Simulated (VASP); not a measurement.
These are PBE GGA, VASP's PBE PAW potentials (set 64) (plane waves; VASP 6.6.1) values and carry that method's errors.

A VASP calculation is set up with these files.

**INCAR**
```
! general
SYSTEM   =  Yb
PREC     =  Accurate
ENCUT    =  400   ! plane-wave cut-off (eV)
LREAL    =  .FALSE.   ! projection in real space or not
LASPH    =  .TRUE.   ! aspherical one-centre terms

! electronic loop
EDIFF    =  1E-6   ! SCF stop (eV)
NELM     =  100
ALGO     =  Normal   ! blocked Davidson
LMAXMIX  =  6

! smearing
ISMEAR   =  1
SIGMA    =  0.1   ! width (eV)

! functional
GGA      =  PE

! ions
ISIF     =  2

! output
LWAVE    =  .FALSE.
LCHARG   =  .FALSE.
```

**KPOINTS**
```
Automatic mesh
0
Gamma
10 10 10
0 0 0
```

POSCAR:
```
Yb
1
    0.0000000000     2.6856830000     2.7387560000
    2.7997700000     0.0000000000     2.7387560000
    2.7997700000     2.6856830000     0.0000000000
Yb
1
Direct
  0.0000000000   0.0000000000   0.0000000000
```

POTCAR, in this order: Yb_2 (PBE.64 set). Program: vasp_std.

Output of the run:

OSZICAR:
```
       N       E                     dE             d eps       ncg     rms          rms(c)
DAV:   1     0.188924317734E+01    0.18892E+01   -0.39069E+03  2944   0.709E+02
DAV:   2    -0.142565673423E+01   -0.33149E+01   -0.32754E+01  3384   0.426E+01
DAV:   3    -0.144830049785E+01   -0.22644E-01   -0.22493E-01  3872   0.398E+00
DAV:   4    -0.144836458173E+01   -0.64084E-04   -0.64059E-04  3896   0.158E-01
DAV:   5    -0.144836466409E+01   -0.82352E-07   -0.82286E-07  3760   0.442E-03    0.751E+00
DAV:   6    -0.145688511288E+01   -0.85204E-02   -0.11786E-03  3632   0.320E-01    0.450E+00
DAV:   7    -0.146176800527E+01   -0.48829E-02   -0.25529E-03  3512   0.496E-01    0.522E-02
DAV:   8    -0.146178252024E+01   -0.14515E-04   -0.60380E-05  3080   0.756E-02    0.150E-02
DAV:   9    -0.146178554518E+01   -0.30249E-05   -0.64693E-06  3904   0.253E-02    0.355E-03
DAV:  10    -0.146178453082E+01    0.10144E-05   -0.25164E-06  2856   0.126E-02    0.296E-03
DAV:  11    -0.146178459027E+01   -0.59453E-07   -0.82670E-08  1544   0.261E-03
   1 F= -.14617846E+01 E0= -.14615394E+01  d E =-.735550E-03
```

OUTCAR:
```
------------------------ aborting loop because EDIFF is reached ----------------------------------------
  FORCE on cell =-STRESS in cart. coord.  units (eV):
  Direction    XX          YY          ZZ          XY          YZ          ZX
  --------------------------------------------------------------------------------------
  Total       -0.1521380     -0.0978610     -0.1140533      0.0000000     -0.0000000      0.0000000
  in kB       -5.9181745     -3.8067981     -4.4366797      0.0000000     -0.0000000      0.0000000
  external PRESSURE =      -4.7205508 kB  Pullay stress =       0.0000000 kB
  volume of cell :       41.19
      direct lattice vectors                 reciprocal lattice vectors
     0.000000000  2.685683000  2.738756000    -0.178586098  0.186172381  0.182564639
     2.799770000  0.000000000  2.738756000     0.178586098 -0.186172381  0.182564639
     2.799770000  2.685683000  0.000000000     0.178586098  0.186172381 -0.182564639
 POSITION                                       TOTAL-FORCE (eV/Angst)
 -----------------------------------------------------------------------------------
      0.00000      0.00000      0.00000         0.000000     -0.000000      0.000000
 -----------------------------------------------------------------------------------
    total drift:                               -0.000000     -0.000000     -0.000000
  FREE ENERGIE OF THE ION-ELECTRON SYSTEM (eV)
  ---------------------------------------------------
  free  energy   TOTEN  =        -1.4617845903 eV

  energy  without entropy=       -1.4610490402  energy(sigma->0) =       -1.46153941
```
(Selected blocks of OUTCAR.)

**OUTCAR**
```
 val. band max:        1.3605478605   @ k =   0.4000  -0.3000   0.2000

 cond. band min:       1.3722495850   @ k =  -0.3000   0.2000   0.4000


 Fermi energy:         1.3722431331

 k-point     1 :       0.0000    0.0000    0.0000
  band No.  band energies     occupation
      1     -21.8410      2.00000
      2     -21.8385      2.00000
      3     -21.8363      2.00000
      4      -3.4976      2.00000
      5       4.2177      0.00000
      6       4.3664      0.00000
      7       4.4884      0.00000
      8       6.0802      0.00000

 k-point     2 :       0.1000    0.0000    0.0000
  band No.  band energies     occupation
      1     -21.8617      2.00000
      2     -21.8437      2.00000
      3     -21.8397      2.00000
      4      -3.2924      2.00000
      5       4.0134      0.00000
      6       4.3793      0.00000
      7       4.5408      0.00000
      8       5.9659      0.00000

 k-point     3 :       0.2000    0.0000    0.0000
  band No.  band energies     occupation
      1     -21.9215      2.00000
      2     -21.8534      2.00000
      3     -21.8464      2.00000
      4      -2.7047      2.00000
      5       3.3276     -0.00000
      6       4.4603      0.00000
      7       4.6911      0.00000
      8       5.9411      0.00000

 k-point     4 :       0.3000   -0.0000    0.0000
  band No.  band energies     occupation
      1     -21.9941      2.00000
      2     -21.8653      2.00000
      3     -21.8545      2.00000
      4      -1.8255      2.00000
      5       2.5691     -0.00000
      6       4.2935      0.00000
      7       4.5924      0.00000
      8       6.4602      0.00000

 k-point     5 :       0.4000    0.0000    0.0000
  band No.  band energies     occupation
      1     -22.0519      2.00000
      2     -21.8750      2.00000
      3     -21.8611      2.00000
      4      -0.8492      2.00000
      5       1.8637     -0.00000
      6       4.0694      0.00000
      7       4.3797      0.00000
...
```

The 4f electrons are frozen in the core of the lanthanide potential, as the filled shell of divalent Yb, so the 4f levels are missing from the bands.

The compound is Yb in the fcc structure. The cell was not relaxed at this level, and the lattice is strained from cubic to face-centred orthorhombic (Fmmm).
